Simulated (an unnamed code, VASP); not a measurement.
# SnTeSe in two plane-wave programs, part 3 of 3

Wanted: the spread between two codes on one cell, functional and k mesh. The cell is taken from a series of runs on this material, whose earlier steps may have relaxed, scaled, displaced or heated it; both programs get it as it stands.

VASP 6.6.1 and the unnamed code.

So far: The structure; the unnamed code: zone-centre phonons, PBE, pair 1; VASP: zone-centre phonons, PBE, pair 1; Side by side.

**5. The unnamed code: zone-centre phonons, PBE, pair 2**

Level of this step: the unnamed code beside VASP: Kohn-Sham DFT, plane waves, PBE (unnamed code).

Second derivatives magnify differences that forces hide, and they need a tight electronic threshold.

The cell is taken from a series of runs on this material, whose earlier steps may have relaxed, scaled, displaced or heated it; both programs get it as it stands.

Contents of input.yaml:

```yaml
crystal:
  lattice:
    - [3.8728339103, 0.0, 0.0]
    - [-1.9364169551, 3.4577036608, 0.0]
    - [0.0, 0.0, 30.0]
  atoms:
    - { symbol: Sn, position: [-0.001690401, -0.0033808021, 0.3355275432] }
    - { symbol: Se, position: [0.3314969147, 0.6629938294, 0.3880340424] }
    - { symbol: Te, position: [0.6701934863, 0.3403869726, 0.2731050809] }
  periodic: [true, true, false]
kpoints:
  mp_grid: { grid: [12, 12, 1] }
hamiltonian:
  xc: pbe
  pseudopotentials: { kind: paw, paw: { folder: soft_1 } }
scf:
  occupations: { method: methfessel_paxton, width: 0.2 }
output:
  eigenvalues: true
phonons:
  method: dfpt
```

Launch:

```sh
> dft run input.yaml --threads 8 --pin off --max-ram 16384MiB --backend cpu --events-out ev --progress --plain --runs-dir out
```

Numbers of over 12 decimals in the logs are rounded to 6 here.

Log:

```text
zone centre: on kpoints.mp_grid the ground state, and the responses unless they are solved on pairs of k-points, stand on 43 of the mesh's 144 k-points, reduced under 2 symmetry operations, with k and −k counted as one. Each operation leaves every solved displacement unchanged or reverses it
[...]
Crystal: 3 atoms, lattice volume = 401.733 Å³
[...]
k-point 42: bands = [... 19 lower, -8.8575, -7.9517, -6.9385, -6.2010, -4.2859, -1.5803, -0.8153, -0.2095, ... 1 higher]
  ° read free of the cell's end (the report's vacuum.weakly_bound_levels)
[...]
ASR residual: 1.385e-4 → 0.000e0 eV/Å²; symmetrization residual: 3.265e-5 eV/Å²
  ASR residual per site (eV/Å²): 1.38e-4 1.67e-5 3.96e-5
  Γ frequencies (cm⁻¹): 0.00 0.00 0.00 73.62 81.89 117.60 125.85 130.21 212.48
[...]
[key lines of the parts left out:]
SCF converged after 12 iterations
Free energy (F): -18473.941690 eV
Fermi energy:    -5.088449 eV
```

It took 59 s on 8 threads of AMD EPYC 7B13 (Zen 3), shared host; peak memory 2.2 GiB.

**6. VASP: zone-centre phonons, PBE, pair 2**

The same cell, functional, mesh and smearing now go to VASP, with its own data sets.

Contents of INCAR:

```
SYSTEM = SnTeSe
PREC = Accurate
ENCUT = 500
EDIFF = 1E-08
NELM = 120
ISMEAR = 1
SIGMA = 0.2
LREAL = .FALSE.
ALGO = Normal
GGA = PE
NBANDS = 19
LORBIT = 11
LWAVE = .FALSE.
LCHARG = .FALSE.
ISIF = 2
IBRION = 8
LASPH = .TRUE.
GGA_COMPAT = .FALSE.
NELMDL = -8
KPAR = 2
```

Contents of POSCAR:

```
SnTeSe
1.0
    3.8728339103      0.0000000000      0.0000000000
   -1.9364169551      3.4577036608      0.0000000000
    0.0000000000      0.0000000000     30.0000000000
Sn Se Te
1 1 1
Direct
    0.9983095990      0.9966191979      0.3355275432
    0.3314969148      0.6629938294      0.3880340424
    0.6701934864      0.3403869726      0.2731050809
```

Contents of KPOINTS:

```
Automatic mesh
0
Gamma
12 12 1
0 0 0
```

PAW data sets: Sn_d, Se and Te (PBE family, release 64).

Launch:

```sh
> mpirun -np 2 vasp_std
```

Log:

```text
[... set-up lines as in an earlier step ...]
 entering main loop
       N       E                     dE             d eps       ncg     rms          rms(c)
DAV:   1     0.166888435068E+03    0.16689E+03   -0.10058E+04  1970   0.976E+02
DAV:   2     0.677932495653E+01   -0.16011E+03   -0.15703E+03  2215   0.212E+02
DAV:   3    -0.106537397716E+02   -0.17433E+02   -0.17333E+02  2155   0.813E+01
DAV:   4    -0.111649342381E+02   -0.51119E+00   -0.51029E+00  2349   0.163E+01
[...]
DAV:  29    -0.109965077457E+02   -0.42202E-07    0.10103E-09  1738   0.491E-05    0.177E-05
DAV:  30    -0.109965077647E+02   -0.18951E-07    0.11143E-09  1684   0.331E-05    0.101E-05
DAV:  31    -0.109965077685E+02   -0.38726E-08    0.11999E-09  1453   0.191E-05
   1 F= -.10996508E+02 E0= -.10996202E+02  d E =-.917088E-03
 Linear response reoptimize wavefunctions to high precision
DAV:   1    -0.109965077711E+02   -0.25348E-08    0.12018E-09  1720   0.120E-05
DAV:   2    -0.109965077710E+02    0.58208E-10    0.12110E-09  1289   0.494E-06
[...]
RMM:  11    -0.433358274153E-01   -0.22284E-07   -0.65650E-08  3427   0.294E-05    0.569E-06
RMM:  12    -0.433358465969E-01   -0.19182E-07   -0.89625E-10  3559   0.137E-05    0.318E-06
RMM:  13    -0.433358543538E-01   -0.77569E-08    0.20561E-09  3270   0.924E-06    0.180E-06
 first order change of Fermi-energy   0.10475E+00
 force on displaced ion       3 direction 2 :  -0.000  -2.013   0.026
 Linear response progress:
  Degree of freedom:   9/  9
       N       E                     dE             d eps       ncg     rms          rms(c)
RMM:   1    -0.767635589986E-01   -0.76764E-01    0.46369E-02  3705   0.101E+00
RMM:   2    -0.761076824829E-01    0.65588E-03   -0.21822E-03  3100   0.226E-01    0.908E-02
RMM:   3    -0.759898660412E-01    0.11782E-03   -0.18971E-04  3040   0.747E-02    0.620E-02
RMM:   4    -0.760727328588E-01   -0.82867E-04   -0.49930E-05  2964   0.362E-02    0.322E-02
[...]
RMM:  12    -0.760540778595E-01   -0.12686E-06   -0.22979E-07  3498   0.156E-04    0.324E-05
RMM:  13    -0.760544347610E-01   -0.35690E-06   -0.11525E-07  3073   0.150E-04    0.214E-05
RMM:  14    -0.760544320233E-01    0.27377E-08    0.22054E-08  3234   0.697E-05    0.172E-05
 first order change of Fermi-energy  -0.76305E+00
 force on displaced ion       3 direction 3 :   0.000   0.027  -5.072
 Linear response finished
```

Parts of OUTCAR (step 6):

```text
  Total        1.0246388      0.5596047      0.0326198      0.0000000     -0.0011468     -0.0000000
  in kB        4.0864245      2.2317937      0.1300931      0.0000000     -0.0045736     -0.0000000
  external PRESSURE =       2.1494371 kB  Pullay stress =       0.0000000 kB

 POSITION                                       TOTAL-FORCE (eV/Angst)
 -----------------------------------------------------------------------------------
      1.93642      3.44601     10.06583         0.000000      0.000262     -0.008275
      0.00000      2.29244     11.64102        -0.000000     -0.000232      0.017374
      1.93642      1.17696      8.19315        -0.000000     -0.000030     -0.009099
 -----------------------------------------------------------------------------------
    total drift:                               -0.000050     -0.000643     -0.001105

[... 2 further parts left out ...]
```

**7. Differences**

What differs besides the data sets and the points named for the pairs above, as far as they apply: the data sets hold 46 valence electrons in the unnamed code (on its PAW soft_1 files) and 26 in VASP. Total energies have different zeros and are not compared.

The two programs side by side:

| quantity | unnamed code | VASP | difference |
| --- | --- | --- | --- |
| optical mode 1 (cm⁻¹) | 73.6 | 73.6 | +0.02 % |
| optical mode 2 (cm⁻¹) | 81.9 | 82.0 | -0.07 % |
| optical mode 3 (cm⁻¹) | 117.6 | 117.6 | -0.02 % |
| optical mode 4 (cm⁻¹) | 125.8 | 125.7 | +0.08 % |
| optical mode 5 (cm⁻¹) | 130.2 | 130.5 | -0.26 % |
| optical mode 6 (cm⁻¹) | 212.5 | 212.7 | -0.11 % |

Modes are paired by rising frequency, not by their patterns, so a pair may set unlike modes beside each other; they are those without the splitting of longitudinal modes. Where the cell holds vacuum, a pressure given here is an average over it and none of the material.

**8. Outcome**

```
r.m.s. difference of the optical zone-centre modes, each program's sorted by frequency (zone-centre phonons, PBE, pair 1) : 0.37 cm⁻¹
r.m.s. difference of the optical zone-centre modes, each program's sorted by frequency (zone-centre phonons, PBE, pair 2) : 0.17 cm⁻¹
```

**Reading.** The r.m.s. difference of the optical zone-centre modes, each program's sorted by frequency is 0.37 cm⁻¹ (zone-centre phonons, PBE, pair 1). The data sets hold unlike numbers of valence electrons (46 in the unnamed code and 26 in VASP), so part of the differences may come from the potentials. How closely two codes agree says nothing of how well the functional describes the real material.

[Lines on the potential files, build, host, timing and source positions are cut from VASP's logs without a mark.]

[Logs are printed without paths, hosts, clocks, repeated set-up lines and the standing remarks that a program may print on its own settings, such as how far it seeks lower states.]

[Hosts, paths, dates, database ids (printed as entryN), source tags and the programs' standing remarks are cut or masked in the printed files.]

[VASP runs that did not converge can be left out without a line of their own.]
